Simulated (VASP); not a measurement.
MgBr$_{2}$ (space group P-3m1): the band gap from VASP (plane waves, PAW) at several levels of theory. Gaps are without spin-orbit coupling. Each level names its cell: its own relaxed one, PBE's, or the starting one. A gap is the smallest over the k-mesh and a band path; hybrids may have named points in place of the path, and GW has the mesh alone. Without a dispersion term in the relaxation, distances and binding between the weakly bound layers, chains or molecules are unreliable, and so is what depends on them.

| level | band gap (eV) |
|---|---|
| LDA (own cell) | 4.17 |
| PBEsol (own cell) | 4.37 |
| r2SCAN (own cell) | 5.22 |
| HSE06 (PBE cell) [volume +13 % from the start] | 5.67 |

The cell of the LDA (own cell) run:

```xyz
3
Lattice="3.7580 0.0000 0.0000 -1.8790 3.2545 0.0000 0.0000 0.0000 6.0805" Properties=species:S:1:pos:R:3 pbc="T T T"
Mg     3.7580     0.0000     0.0000
Br     0.0000     2.1697     1.4913
Br     1.8790     1.0848     4.5892
```

Only levels that ran to the end are used. Left out are those held back, those with too coarse a band path, GW runs whose mesh misses a band edge, hybrids' fits of cells that aren't cubic and levels without matching references; a question may draw on a part of the rest.

The structure comes from a computed database's MgBr2 entry (P-3m1); how it stands against other phases isn't given here.
